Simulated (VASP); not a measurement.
Level of theory: PBE GGA with D4 dispersion, VASP's PBE PAW potentials (set 64) (plane waves; VASP).

Input for VASP

**INCAR**
```
# general
SYSTEM  = Cs
PREC    = Accurate
ENCUT   = 520
LREAL   = .False.
LASPH   = .True.
ICHARG  = 11

# electronic loop
EDIFF   = 1E-7
NELM    = 100
ALGO    = Normal
LMAXMIX = 4

# smearing
ISMEAR  = 0
SIGMA   = 0.05

# functional
GGA     = PE
IVDW    = 13

# output
LWAVE   = .False.
LCHARG  = .False.
LORBIT  = 11
```

File KPOINTS:
```
k-points along high-symmetry lines
15
Line-mode
Reciprocal
  0.000000   0.000000   0.000000 ! GAMMA
  0.500000  -0.500000   0.500000 ! H

  0.500000  -0.500000   0.500000 ! H
 -0.000000   0.000000   0.500000 ! N

 -0.000000   0.000000   0.500000 ! N
  0.000000   0.000000   0.000000 ! GAMMA

  0.000000   0.000000   0.000000 ! GAMMA
  0.250000   0.250000   0.250000 ! P

  0.250000   0.250000   0.250000 ! P
  0.500000  -0.500000   0.500000 ! H

  0.250000   0.250000   0.250000 ! P
 -0.000000   0.000000   0.500000 ! N
```

**POSCAR**
```
Cs
1
   -3.0369402130     3.0369402130     3.0369402130
    3.0369402130    -3.0369402130     3.0369402130
    3.0369402130     3.0369402130    -3.0369402130
Cs
1
Direct
  0.0000000000   0.0000000000   0.0000000000
```

POTCAR, in this order: Cs_sv (PBE.64 set). Program: vasp_std. Read from the step before: CHGCAR.

Output

File OUTCAR:
```
 ion  position               nearest neighbor table
   1  0.000  0.000  0.000-
  LATTYP: Found a body centered cubic cell.
 ALAT       =     6.0738804260
 Subroutine PRICEL returns:
 Original cell was already a primitive cell.
 Subroutine GETGRP returns: Found 48 space group operations
The static configuration has the point symmetry O_h .
The dynamic configuration has the point symmetry O_h .
 Subroutine INISYM returns: Found 48 space group operations
   k-points           NKPTS =     90   k-points in BZ     NKDIM =     90   number of bands    NBANDS=      8
   number of dos      NEDOS =    301   number of ions     NIONS =      1
   total plane-waves  NPLWV =  64000
   dimension x,y,z NGX =    40 NGY =   40 NGZ =   40
   dimension x,y,z NGXF=    80 NGYF=   80 NGZF=   80
   ions per type =               1
   PREC   = accura    normal or accurate (medium, high low for compatibility)
   ISTART =      0    job   : 0-new  1-cont  2-samecut
   ICHARG =     11    charge: 1-file 2-atom 10-const
   ISPIN  =      1    spin polarized calculation?
   LNONCOLLINEAR =      F non collinear calculations
   LSORBIT =      F    spin-orbit coupling
   INIWAV =      1    electr: 0-lowe 1-rand  2-diag
   ENCUT  =  520.0 eV  38.22 Ry    6.18 a.u.   9.78  9.78  9.78*2*pi/ulx,y,z
   NELM   =    100;   NELMIN=  2; NELMDL= -5     # of ELM steps
   EDIFF  = 0.1E-06   stopping-criterion for ELM
   LREAL  =      F    real-space projection
   NLSPLINE    = F    spline interpolate recip. space projectors
   LMAXMIX     =    4 max onsite mixed and CHGCAR
   VOSKOWN=      0    Vosko Wilk Nusair interpolation
   EDIFFG = 0.1E-05   stopping-criterion for IOM
   NSW    =      0    number of steps for IOM
   NBLOCK =      1;   KBLOCK =      1    inner block; outer block
   IBRION =     -1    ionic relax: 0-MD 1-quasi-New 2-CG
   NFREE  =      0    steps in history (QN), initial steepest desc. (CG)
   ISIF   =      2    stress and relaxation
   ISYM   =      2    0-nonsym 1-usesym 2-fastsym
   TEIN   =    0.0    initial temperature
   TEBEG  =    0.0;   TEEND  =   0.0 temperature during run
   SMASS  =  -3.00    Nose mass-parameter (am)
   PSTRESS=    0.0 pullay stress
   NELECT =       9.0000    total number of electrons
   EFERMI =   0.00;   METHOD = LEGACY
   ISMEAR =     0;   SIGMA  =   0.05  broadening in eV -4-tet -1-fermi 0-gaus
   IALGO  =     38    algorithm
   LDIAG  =      T    sub-space diagonalisation (order eigenvalues)
   IMIX   =      4    mixing-type and parameters
     AMIX     =   0.40;   BMIX     =  1.00
     AMIX_MAG =   1.60;   BMIX_MAG =  1.00
     AMIN     =   0.10
   GGA     = PE    functional components
   VOSKOWN =     0    Vosko Wilk Nusair interpolation
   LHFCALC =     F    Hartree Fock is set to
   LHFONE  =     F    Hartree Fock one center treatment
   AEXX    =    0.0000 exact exchange contribution
   IVDW    =    13    specifies the selected vdW correction
   LEPSILON=     F    determine dielectric tensor
   LRPA    =     F    only Hartree local field effects (RPA)
  energy-cutoff  :      520.00
  volume of cell :      112.04
      direct lattice vectors                 reciprocal lattice vectors
    -3.036940213  3.036940213  3.036940213     0.000000000  0.164639395  0.164639395
     3.036940213 -3.036940213  3.036940213     0.164639395  0.000000000  0.164639395
     3.036940213  3.036940213 -3.036940213     0.164639395  0.164639395  0.000000000
 k-point     1 :   0.0000 0.0000 0.0000  plane waves:    3043
 k-point     2 :   0.0357-0.0357 0.0357  plane waves:    3039
 k-point     3 :   0.0714-0.0714 0.0714  plane waves:    3023
 k-point     4 :   0.1071-0.1071 0.1071  plane waves:    3019
 k-point     5 :   0.1429-0.1429 0.1429  plane waves:    3019
 k-point     6 :   0.1786-0.1786 0.1786  plane waves:    3011
 k-point     7 :   0.2143-0.2143 0.2143  plane waves:    3003
 k-point     8 :   0.2500-0.2500 0.2500  plane waves:    3031
 k-point     9 :   0.2857-0.2857 0.2857  plane waves:    3019
 k-point    10 :   0.3214-0.3214 0.3214  plane waves:    3003
 k-point    11 :   0.3571-0.3571 0.3571  plane waves:    3020
...
```

OSZICAR:
```
       N       E                     dE             d eps       ncg     rms          rms(c)
DAV:   1     0.540764926843E+02    0.54076E+02   -0.29845E+03  1440   0.780E+02
DAV:   2     0.341334864956E+01   -0.50663E+02   -0.49615E+02  1992   0.122E+02
DAV:   3    -0.972533526465E+00   -0.43859E+01   -0.43857E+01  1472   0.445E+01
DAV:   4    -0.102682599120E+01   -0.54292E-01   -0.54289E-01  2568   0.597E+00
DAV:   5    -0.102690333589E+01   -0.77345E-04   -0.77345E-04  1928   0.134E-01
DAV:   6    -0.102690336894E+01   -0.33052E-07   -0.33111E-07  2592   0.341E-03
   1 F= -.10928183E+01 E0= -.10924323E+01  d E =-.771941E-03
```

### OUTCAR
```
 val. band max:        0.6765881083   @ k =   0.1071  -0.1071   0.5000

 cond. band min:       0.7392467248   @ k =   0.0893   0.0893   0.4107



 k-point     1 :       0.0000    0.0000    0.0000
  band No.  band energies     occupation
      1     -23.3245      2.00000
      2     -10.0633      2.00000
      3     -10.0633      2.00000
      4     -10.0633      2.00000
      5      -1.1851      2.00000
      6       3.0281      0.00000
      7       3.0281      0.00000
      8       3.0281      0.00000

 k-point     2 :       0.0357   -0.0357    0.0357
  band No.  band energies     occupation
      1     -23.3243      2.00000
      2     -10.0660      2.00000
      3     -10.0646      2.00000
      4     -10.0646      2.00000
      5      -1.1559      2.00000
      6       3.0074      0.00000
      7       3.0074      0.00000
      8       3.0445      0.00000

 k-point     3 :       0.0714   -0.0714    0.0714
  band No.  band energies     occupation
      1     -23.3238      2.00000
      2     -10.0736      2.00000
      3     -10.0683      2.00000
      4     -10.0683      2.00000
      5      -1.0691      2.00000
      6       2.9531      0.00000
      7       2.9531      0.00000
      8       3.0933      0.00000

 k-point     4 :       0.1071   -0.1071    0.1071
  band No.  band energies     occupation
      1     -23.3229      2.00000
      2     -10.0852      2.00000
      3     -10.0744      2.00000
      4     -10.0744      2.00000
      5      -0.9277      2.00000
      6       2.8840      0.00000
      7       2.8841      0.00000
      8       3.1838      0.00000

 k-point     5 :       0.1429   -0.1429    0.1429
  band No.  band energies     occupation
      1     -23.3217      2.00000
      2     -10.0994      2.00000
      3     -10.0825      2.00000
      4     -10.0825      2.00000
      5      -0.7360      2.00000
      6       2.8195      0.00000
      7       2.8195      0.00000
      8       2.9326      0.00000
...
```

The density is held fixed in this step, so its total energy and stress have no physical meaning. Unless said otherwise, spin-orbit coupling is left out, though it shifts the bands of the heavy elements here.

This is Cs in the bcc structure, a metal with no gap. The "val. band max" and "cond. band min" in the log are only the levels just below and above the Fermi level at the sampled points of the path, so their distance is no band gap. The occupations, too, come from filling the path's points alone, not a full k-mesh. It was relaxed first.
